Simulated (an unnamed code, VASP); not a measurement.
# Cross-check of As (black arsenene monolayer) between VASP and the unnamed code

Wanted: the spread between two codes on one cell, functional and k mesh. Of the first pair: The structure shown is the start of the unnamed-code relaxation below; VASP solves that cell, so the two are compared at the walk's first step.

Program: the unnamed code. Level of theory: plane waves, with VASP 6.6.1 beside it; PBE with D3(BJ). Results are calculated unless marked as measured.

### 1. The structure

The cell holds 4 atoms: 4 As. Its edges and angles: a = 4.750 Å, b = 3.680 Å, c = 35.980 Å, α = 90.0°, β = 90.0°, γ = 90.0°. Vacuum lies along c.

Coordinates:

```cif
data_structure
_symmetry_space_group_name_H-M 'P 1'
_symmetry_Int_Tables_number 1
_cell_length_a 4.7500
_cell_length_b 3.6800
_cell_length_c 35.9800
_cell_angle_alpha 90.000
_cell_angle_beta 90.000
_cell_angle_gamma 90.000
_cell_volume 628.93
loop_
_atom_site_label
_atom_site_type_symbol
_atom_site_fract_x
_atom_site_fract_y
_atom_site_fract_z
_atom_site_occupancy
As1 As 0.09000 0.00000 0.46554 1
As2 As 0.41000 0.50000 0.46832 1
As3 As 0.91000 0.00000 0.53446 1
As4 As 0.59000 0.50000 0.53168 1
```

### 2. The unnamed code: relaxation, PBE with D3(BJ)

The unnamed code runs on its PAW soft_1 files.

The two programs are compared at the cell with which this relaxation starts, whose forces are those of its first step.

File input.yaml:

```yaml
crystal:
  lattice:
    - [4.75, 0.0, 0.0]
    - [0.0, 3.68, 0.0]
    - [0.0, 0.0, 35.98]
  atoms:
    - { symbol: As, position: [0.09, 0.0, 0.4655364091] }
    - { symbol: As, position: [0.41, 0.5, 0.468315731] }
    - { symbol: As, position: [0.91, 0.0, 0.5344635909] }
    - { symbol: As, position: [0.59, 0.5, 0.531684269] }
  periodic: [true, true, false]
kpoints:
  mp_grid: { grid: [8, 8, 1] }
hamiltonian:
  xc: pbe
  dispersion: d3bj
  pseudopotentials: { kind: paw, paw: { folder: soft_1 } }
scf:
  occupations: { method: fermi_dirac, width: 0.05 }
  convergence: { dr2_threshold: 1.0e-09 }
relax:
  f_tol: 0.004
  max_steps: 90
  cell: {}
output:
  write_potential: true
  write_density: true
  volumetric_format: npy
```

Command:

```bash
> dft run input.yaml --threads 2 --pin off --max-ram 3072MiB --backend cpu --events-out ev --progress --plain --runs-dir out
```

Numbers of over 12 decimals in the logs are rounded to 6 here.

The program printed:

```text
Warning: relax.cell: scf.convergence.dr2_threshold = 1e-9 eV is looser than the 2.56821170234e-10 eV advised for a relaxation that steers and ends on the stress (1e-10 eV for each atom of the cell: 4, times the square of relax.cell.stress_2d_tol = 0.05 N/m over 12.5 Å (the atoms' height at the walk's start and 5 Å past either face), 4.006e-2 GPa, over a crystal's default 0.05). What an SCF threshold leaves in a stress goes as its square root, and in the free energy as the threshold itself, and one threshold admits the most on a small cell: [figures from the program's tests cut] Set scf.convergence.dr2_threshold to 2.56821170234e-10 eV or tighter. [rest of the remark cut]
Engine: dft, aarch64-unknown-linux-gnu
Pseudopotentials: kind: paw
Pseudopotential: As, paw, valence charge 15, recommended cutoff 420 eV (normal), soft_1/As.paw
Functional definition: PBE
  parameter kappa = 0.804
  parameter beta = 0.066725
  exchange = pbe_x(kappa = kappa, mu = beta*pi^2/3)
  correlation = pbe_c(beta = beta)
Crystal: 4 atoms, lattice volume = 628.930 Å³
Basis set: ecut = 420 eV, 12215 PW (Γ), exchange–correlation on 64×50×486 points (8 copies of the dense FFT grid, shifted against one another)
Bands: 36, of which v1, the nominal top of the filled ones, is band 30 counted from 1 (29 counted from 0)
Symmetry: 4 space group operations
Space group: P2/m (ITA 10), of the structure as read, at distance tolerance 8.6e-5 Å
k-points: 25 of 64
Non-local potential: As, projectors of the file, l = 0: 2, l = 1: 2, l = 2: 3, l = 3: 1
PAW form: soft (Blöchl's): semilocal exchange-correlation on the pseudo side does not see the compensation charge
PAW one-centre angular grid: As, 590 points (default); XC on 64 Gauss nodes
Initial density: superposition of atomic densities (neutral atoms: chi_scale 0, normalization atom)
Initial wavefunctions: pseudopotential atomic-orbital guess
Functional: x = pbe(κ = 0.804, μ = 0.219515), c = pbe(β = 0.066725)
iter 1 solved again at ethr=1.06e-3 eV; its pass at ethr=3.10e-3 eV (dr2=6.34e-1 eV) is discarded
SCF iter   1: F=—  HF=-19425.141597 eV  |F-HF|=—  |Δ(HF+E_count)|=         —  Δρ=1.13e-2  dr2=6.33e-1  ethr=1.06e-3  ⟨swp⟩=1.9  Hψ=5713  notcnv=0
preconditioner: auto → Resta (q_TF=auto, 1.844 Å⁻¹)  ε∞=1.5  [insulator: Δε(μ)=0.477 eV  Ē_g=9.200 eV  σ=0.050 eV  W_gap=0.98  n_scr=64 (ndim 8)  ℏωp=6.6 eV  f_vac=0.809  D(μ)=0.01/eV (n_scr^D=0)  ε∞_Penn≈1.5  vacuum switching on, ρ_ref=6.1e-3 e/Å³]
SCF iter   2: F=—  HF=-19425.055180 eV  |F-HF|=—  |Δ(HF+E_count)|=   8.64e-2  Δρ=5.63e-3  dr2=1.42e-1  ethr=1.06e-3  ⟨swp⟩=3.4  Hψ=1421  notcnv=0  defer=2
SCF iter   3: F=—  HF=-19425.047103 eV  |F-HF|=—  |Δ(HF+E_count)|=   8.08e-3  Δρ=1.12e-3  dr2=1.91e-2  ethr=2.37e-4  ⟨swp⟩=4.7  Hψ=2050  notcnv=0  defer=2
SCF iter   4: F=—  HF=-19425.041656 eV  |F-HF|=—  |Δ(HF+E_count)|=   5.45e-3  Δρ=3.50e-4  dr2=5.45e-4  ethr=3.19e-5  ⟨swp⟩=4.3  Hψ=1985  notcnv=0  defer=3
SCF iter   5: F=—  HF=-19425.041762 eV  |F-HF|=—  |Δ(HF+E_count)|=   1.06e-4  Δρ=9.25e-5  dr2=3.43e-5  ethr=9.08e-7  ⟨swp⟩=3.9  Hψ=2010  notcnv=0  defer=6
SCF iter   6: F=—  HF=-19425.041794 eV  |F-HF|=—  |Δ(HF+E_count)|=   3.26e-5  Δρ=2.07e-5  dr2=2.74e-6  ethr=5.72e-8  ⟨swp⟩=2.9  Hψ=1752  notcnv=0  defer=6
SCF iter   7: F=—  HF=-19425.041816 eV  |F-HF|=—  |Δ(HF+E_count)|=   2.17e-5  Δρ=6.45e-6  dr2=3.35e-7  ethr=4.56e-9  ⟨swp⟩=4.0  Hψ=2043  notcnv=0  defer=6
SCF iter   8: F=—  HF=-19425.041816 eV  |F-HF|=—  |Δ(HF+E_count)|=   1.77e-7  Δρ=2.10e-6  dr2=1.92e-8  ethr=5.58e-10  ⟨swp⟩=2.7  Hψ=1248  notcnv=0  defer=6
SCF iter   9: F=-19425.041816 eV  HF=-19425.041816 eV  |F-HF|=9.20e-10  |Δ(HF+E_count)|=   3.05e-8  Δρ=3.76e-7  dr2=6.14e-10  ethr=1.67e-12  ⟨swp⟩=9.5  Hψ=7262  notcnv=0
SCF 1 converged in 9 iterations: F = -19425.041816 eV  dr2 = 6.14e-10
  greatest PAW one-centre occupation: 0.999 electrons in one spin orbital (limit 2), on the As atom at site 2 (counted from 0), in its partial waves of l = 2
relax step   1: F+E_penalty+E_count = -19425.04181627 eV  Δ(F+E_penalty+E_count) = +0.000e0 eV  max|allowed force component| = 1.611e0 eV/Å  Δτ_max = 0.0000 Å  P = +2.366 N/m  Ω = 628.930 Å³  fix = [c, alpha, beta]  reactions: c +0.000 N/m; beta +0.000 N/m/rad  (9 SCF iters, accepted)
[...]
relax step   5: F+E_penalty+E_count = -19425.41658982 eV  Δ(F+E_penalty+E_count) = -2.361e-4 eV  max|allowed force component| = 6.060e-3 eV/Å  Δτ_max = 0.0019 Å  P = +0.009 N/m  Ω = 600.379 Å³  energy of the carried Pulay correction = +7.466e-4 eV  fix = [c, alpha, beta]  reactions: c +0.000 N/m; beta +0.000 N/m/rad  (6 SCF iters, accepted)
[...]
relax step   6: F+E_penalty+E_count = -19425.41660150 eV  Δ(F+E_penalty+E_count) = -1.168e-5 eV  max|allowed force component| = 1.580e-3 eV/Å  Δτ_max = 0.0008 Å  P = -0.002 N/m  Ω = 600.361 Å³  energy of the carried Pulay correction = +7.470e-4 eV  fix = [c, alpha, beta]  reactions: c -0.000 N/m; beta +0.000 N/m/rad  (5 SCF iters, accepted)
[...]
relax step   7: F+E_penalty+E_count = -19425.41607622 eV  Δ(F+E_penalty+E_count) = +5.253e-4 eV  max|allowed force component| = 1.456e-3 eV/Å  Δτ_max = 0.0000 Å  P = -0.005 N/m  Ω = 600.361 Å³  fix = [c, alpha, beta]  reactions: c +0.000 N/m; beta +0.000 N/m/rad  stress off target by 9.52e-3 N/m on what of the cell is left free  SCF on the basis re-selected at this cell (its energy is not comparable with the rows above)  (4 SCF iters)
basis re-selected at this cell: Δ(F+E_penalty+E_count) = +5.253e-4 eV, ΔP = -0.004 N/m vs the last step (what re-selecting the basis moved, of the pressure what is left beyond the Pulay correction that the steps carried, after the strain that the cell walked since its last selection, with what the two solves' SCF thresholds leave and, on support functions, any second-order correction that the steps lacked; it is no m [...]
SCF converged after 4 iterations
Free energy (F): -19425.416076 eV
Harris-Foulkes:  -19425.416076 eV  (|F-HF|=6.23e-8)
Internal energy: -19425.415541 eV  (E = F + TS)
E sigma→0 (E₀):  -19425.415808 eV
Entropy (-TS):   -0.000536 eV (-0.134 meV/atom)
Fermi energy:    -3.992311 eV
--- Per-component energies (eV) ---
  E_band       = -1810.799187
  E_kinetic    = 385.734952
  E_local      = -154843.012094  (includes V_loc(G=0)·N_el)
  E_nonlocal   = -1571.751685
  E_hartree    = 77479.974160
  E_xc         = -279.770682
  E_vxc        = -292.270135  (∫ρ·V_xc dr)
  E_paw        = -8053.737236  (= ΣΔE_a)
  E_vpaw       = -449.446298  (= ΣTr[D̂ρ^β])
  E_aug_tail   = -0.000021  (compensation charges beyond the density's cutoff)
  E_ewald      = 67458.175321
  E_disp       = -1.028257  (pairwise vdW)
  E_smearing   = -0.000536  (= −TS)
  E_closure    = 0.000000  (closes the sum)
  Σ components = -19425.416076   (vs F -19425.416076, Δ=0.00e0)
--- Forces (eV/Å), atoms counted from 1 ---
  atom   1  As    -0.00068709    -0.00000000     0.00145646
  atom   2  As    -0.00061502     0.00000000     0.00145510
  atom   3  As     0.00068709     0.00000000    -0.00145646
  atom   4  As     0.00061502    -0.00000000    -0.00145510
  max |Σ_I F_I| component: 2.17e-19 eV/Å
--- 2D stress c σ (N/m, compression-positive) ---
       -0.009524      -0.000000      -0.000000
       -0.000000      -0.000958      -0.000000
       -0.000000      -0.000000      -0.000000
  P = ½ c Tr σ = -0.0052 N/m
--- Band table (eV; the first three rows and the last of 25) ---
  k-point 0: bands = [... 26 lower, -7.4346, -6.2430, -5.7718, -4.5253, -3.8101, -2.3881, -1.8149, -1.1095, ... 2 higher]
  k-point 1: bands = [... 26 lower, -7.8304, -6.1717, -6.1399, -4.6667, -3.6627, -1.9190, -1.4366, -1.3521, ... 2 higher]
  k-point 2: bands = [... 26 lower, -7.8164, -6.5378, -5.9443, -5.1160, -3.2344, -3.1756, -1.8424, -1.2232, ... 2 higher]
  k-point 24: bands = [... 26 lower, -8.4970, -8.4965, -6.0719, -6.0709, -1.8201, -1.8187, 0.2973, 0.2975, ... 2 higher]
  the weakly bound empty levels are not read free of the cell's end (no_gap_told)
--- Relaxed structure (6 steps of the walk, 6 accepted, 1 SCFs on fresh bases) ---
  F+E_penalty+E_count = -19425.41607622 eV   max|allowed force component| = 1.456e-3 eV/Å   (the final SCF, on the basis selected at the relaxed cell)
  cell:  # Å, volume = 600.3607 Å³
    - [4.511868, 0.0, 0]
    - [0.0, 3.698236, 0.0]
    - [0, 0.0, 35.98]
  atoms:
    - { symbol: As, position: [0.062791, 0.0, 0.466577] }
    - { symbol: As, position: [0.437294, 0.500000, 0.466577] }
    - { symbol: As, position: [0.937209, 0.0, 0.533423] }
    - { symbol: As, position: [0.562706, 0.500000, 0.533423] }
```

Run time: 2 min. Hardware: 2 threads of Arm Neoverse V1, shared host; peak memory 0.95 GiB.

In the SCF lines HF is the Harris–Foulkes energy and dr2 the Hartree energy of the density residual, in eV; the loop may stop once dr2 is under the threshold and the program's other checks hold. Hψ counts applications of the Hamiltonian.

### 3. VASP: single point, PBE with D3(BJ), start cell, pair 1

The same cell, functional, mesh and smearing now go to VASP, with its own data sets.

Lines of VASP's logs that name or quote its potential files are left out.

File INCAR:

```
SYSTEM = As
PREC = Accurate
ENCUT = 400
EDIFF = 1E-06
NELM = 120
ISMEAR = -1
SIGMA = 0.05
LREAL = .FALSE.
ALGO = Normal
GGA = PE
IVDW = 12
NBANDS = 16
LORBIT = 11
LWAVE = .FALSE.
LCHARG = .FALSE.
ISIF = 2
LDIPOL = .TRUE.
IDIPOL = 3
DIPOL = 0.5 0.5 0.5
LVHAR = .TRUE.
LASPH = .TRUE.
GGA_COMPAT = .FALSE.
EFERMI = MIDGAP
NELMDL = -8
KPAR = 2
```

File POSCAR:

```
As
1.0
    4.7500000000      0.0000000000      0.0000000000
    0.0000000000      3.6800000000      0.0000000000
    0.0000000000      0.0000000000     35.9800000000
As
4
Direct
    0.0900000000      0.0000000000      0.4655364091
    0.4100000000      0.5000000000      0.4683157310
    0.9100000000      0.0000000000      0.5344635909
    0.5900000000      0.5000000000      0.5316842690
```

File KPOINTS:

```
Automatic mesh
0
Gamma
8 8 1
0 0 0
```

The projector-augmented-wave data sets are As (PBE family, release 64).

Command:

```bash
> mpirun -np 2 vasp_std
```

The program printed:

```text
[banner, memory and clock lines left out]
running    2 mpi-ranks, on    1 nodes
 distrk:  each k-point on    1 cores,    2 groups
 distr:  one band on    1 cores,    1 groups

 POSCAR found type information on POSCAR As
 POSCAR found :  1 types and       4 ions
 LDA part: xc-table for (Slater+PW92), standard interpolation
 POSCAR, INCAR and KPOINTS ok, starting setup
 FFT: planning ... GRIDC
 FFT: planning ... GRID_SOFT
 FFT: planning ... GRID
 WAVECAR not read
 entering main loop
       N       E                     dE             d eps       ncg     rms          rms(c)
DAV:   1     0.132091853814E+03    0.13209E+03   -0.47352E+03   840   0.642E+02
DAV:   2    -0.248620704998E+00   -0.13234E+03   -0.12519E+03  1312   0.124E+02
DAV:   3    -0.178821172965E+02   -0.17633E+02   -0.17571E+02  1088   0.585E+01
DAV:   4    -0.182890039516E+02   -0.40689E+00   -0.40575E+00  1104   0.113E+01
DAV:   5    -0.182963655061E+02   -0.73616E-02   -0.73587E-02  1040   0.142E+00
DAV:   6    -0.182965972880E+02   -0.23178E-03   -0.23173E-03  1176   0.253E-01
DAV:   7    -0.182966036035E+02   -0.63155E-05   -0.63152E-05  1112   0.334E-02
DAV:   8    -0.182966038633E+02   -0.25979E-06   -0.25972E-06  1040   0.651E-03    0.515E+00
DAV:   9    -0.181989389677E+02    0.97665E-01   -0.60204E-02  1008   0.127E+00    0.311E+00
DAV:  10    -0.181494925206E+02    0.49446E-01   -0.12421E-01  1088   0.178E+00    0.211E-01
DAV:  11    -0.181485724742E+02    0.92005E-03   -0.57423E-03  1080   0.448E-01    0.128E-01
DAV:  12    -0.181479627670E+02    0.60971E-03   -0.13826E-03  1112   0.187E-01    0.392E-02
DAV:  13    -0.181477463436E+02    0.21642E-03   -0.13137E-04  1128   0.568E-02    0.265E-02
DAV:  14    -0.181476006154E+02    0.14573E-03   -0.24426E-04  1072   0.592E-02    0.116E-02
DAV:  15    -0.181477237200E+02   -0.12310E-03   -0.45629E-05   984   0.265E-02    0.870E-03
DAV:  16    -0.181480650182E+02   -0.34130E-03   -0.72416E-05  1000   0.345E-02    0.410E-03
DAV:  17    -0.181481948478E+02   -0.12983E-03   -0.73754E-06  1008   0.117E-02    0.237E-03
DAV:  18    -0.181482953616E+02   -0.10051E-03   -0.13793E-06   864   0.510E-03    0.125E-03
DAV:  19    -0.181483294488E+02   -0.34087E-04   -0.81081E-07   872   0.300E-03    0.754E-04
DAV:  20    -0.181483542795E+02   -0.24831E-04   -0.11255E-06   864   0.298E-03    0.347E-04
DAV:  21    -0.181483634891E+02   -0.92096E-05   -0.19247E-07   872   0.137E-03    0.218E-04
DAV:  22    -0.181483715781E+02   -0.80890E-05   -0.29719E-07   800   0.129E-03    0.143E-04
DAV:  23    -0.181483735476E+02   -0.19695E-05   -0.42408E-08   880   0.535E-04    0.547E-05
DAV:  24    -0.181483745027E+02   -0.95512E-06   -0.14917E-08   760   0.325E-04
   1 F= -.19125601E+02 E0= -.19125251E+02  d E =-.701049E-03
```

OUTCAR, selected parts (step 3):

```text
ion  position               nearest neighbor table
   1  0.090  0.000  0.466-   2 2.39   2 2.39   3 2.62
   2  0.410  0.500  0.468-   1 2.39   1 2.39   4 2.44
   3  0.910  0.000  0.534-   4 2.39   4 2.39   1 2.62
   4  0.590  0.500  0.532-   3 2.39   3 2.39   2 2.44

  LATTYP: Found a simple orthorhombic cell.
 ALAT       =     3.6800000000
 B/A-ratio  =     1.2907608696
 C/A-ratio  =     9.7771739130

 Subroutine GETGRP returns: Found  4 space group operations
 (whereof  4 operations were pure point group operations)

The static configuration has the point symmetry C_2h.

 Found     25 irreducible k-points:

   k-points           NKPTS =     25   k-points in BZ     NKDIM =     25   number of bands    NBANDS=     16

   dimension x,y,z NGX =    32 NGY =   24 NGZ =  240
   dimension x,y,z NGXF=    64 NGYF=   48 NGZF=  480

   ENCUT  =  400.0 eV  29.40 Ry    5.42 a.u.   7.75  6.00 58.67*2*pi/ulx,y,z

   NELECT =      20.0000    total number of electrons

 k-points in reciprocal lattice and weights: Automatic mesh
   0.00000000  0.00000000  0.00000000       0.016
   0.12500000  0.00000000  0.00000000       0.031
   0.25000000  0.00000000  0.00000000       0.031
   0.37500000  0.00000000  0.00000000       0.031
   0.50000000  0.00000000  0.00000000       0.016
   0.00000000  0.12500000  0.00000000       0.031
   0.12500000  0.12500000  0.00000000       0.062
   0.25000000  0.12500000  0.00000000       0.062
   0.37500000  0.12500000  0.00000000       0.062
[...]
0.37500000  0.50000000  0.00000000       0.031
   0.50000000  0.50000000  0.00000000       0.016

 dipolmoment           0.000000      0.000000     -0.000000 electrons x Angstroem

 average (electrostatic) potential at core
       1 -58.2457       2 -58.1544       3 -58.2457       4 -58.1544

 E-fermi :  -2.9457

 k-point     1 :       0.0000    0.0000    0.0000
  band No.  band energies     occupation
    ...
      6      -6.8245      2.00000
      7      -6.6941      2.00000
      8      -5.3582      2.00000
      9      -4.7031      2.00000
     10      -3.1026      1.91682
     11      -2.7826      0.07371
     12      -2.0807      0.00000
     13      -1.4876      0.00000
     14       0.1532      0.00000
     15       0.8719      0.00000
    ...

 k-point     2 :       0.1250    0.0000    0.0000
  band No.  band energies     occupation
    ...
      6      -6.6353      2.00000
      7      -6.5699      2.00000
      8      -5.3851      2.00000
      9      -4.4713      2.00000
     10      -3.7096      2.00000
     11      -2.3058      0.00001
     12      -1.9330      0.00000
     13      -1.6795      0.00000
     14       0.0466      0.00000
     15       0.9673      0.00000
    ...

 k-point     3 :       0.2500    0.0000    0.0000
  band No.  band energies     occupation
    ...
      6      -6.4680      2.00000
      7      -5.9301      2.00000
      8      -5.4787      2.00000
      9      -4.5927      2.00000
     10      -3.7627      2.00000
     11      -2.2174      0.00000
     12      -2.0283      0.00000
     13      -1.4166      0.00000
     14      -0.1405      0.00000
     15       1.1595      0.00000
    ...

 Edisp (eV)   -0.97723

  Total       3.79234     1.88625    -0.01040     0.00000     0.00000     0.29061
  in kB       9.66086     4.80516    -0.02650     0.00000     0.00000     0.74033
  external pressure =        4.81 kB  Pullay stress =        0.00 kB

  energy-cutoff  :      400.00
  volume of cell :      628.93
      direct lattice vectors                 reciprocal lattice vectors
     4.750000000  0.000000000  0.000000000     0.210526316  0.000000000  0.000000000
     0.000000000  3.680000000  0.000000000     0.000000000  0.271739130  0.000000000
     0.000000000  0.000000000 35.980000000     0.000000000  0.000000000  0.027793218

 POSITION                                       TOTAL-FORCE (eV/Angst)
 -----------------------------------------------------------------------------------
      0.42750      0.00000     16.75000        -1.653755     -0.000000      0.660843
      1.94750      1.84000     16.85000         1.671423     -0.000000     -0.720653
      4.32250      0.00000     19.23000         1.653755     -0.000000     -0.660843
      2.80250      1.84000     19.13000        -1.671423      0.000000      0.720653
 -----------------------------------------------------------------------------------
    total drift:                                0.000000      0.000000      0.000000

  FREE ENERGIE OF THE ION-ELECTRON SYSTEM (eV)
  ---------------------------------------------------
  free  energy   TOTEN  =       -19.1256014904 eV

  energy  without entropy=      -19.1249004415  energy(sigma->0) =      -19.12525097

 vacuum level on the upper side and lower side of the slab         1.315         1.315

 total charge
# of ion       s       p       d       tot
------------------------------------------
    1        1.288   1.400   0.047   2.735
    2        1.274   1.451   0.053   2.778
    3        1.288   1.400   0.047   2.735
    4        1.274   1.451   0.053   2.778
--------------------------------------------------
tot          5.125   5.701   0.200  11.026

[... 3 further parts left out ...]
```

(Part 1 of 2 ends here.)

[Lines on the potential files, build, host, timing and source positions are cut from VASP's logs without a mark.]

[Logs are printed without paths, hosts, clocks, repeated set-up lines and the standing remarks that a program may print on its own settings, such as how far it seeks lower states.]

[Hosts, paths, dates, database ids (printed as entryN), source tags and the programs' standing remarks are cut or masked in the printed files.]

[VASP runs that did not converge can be left out without a line of their own.]
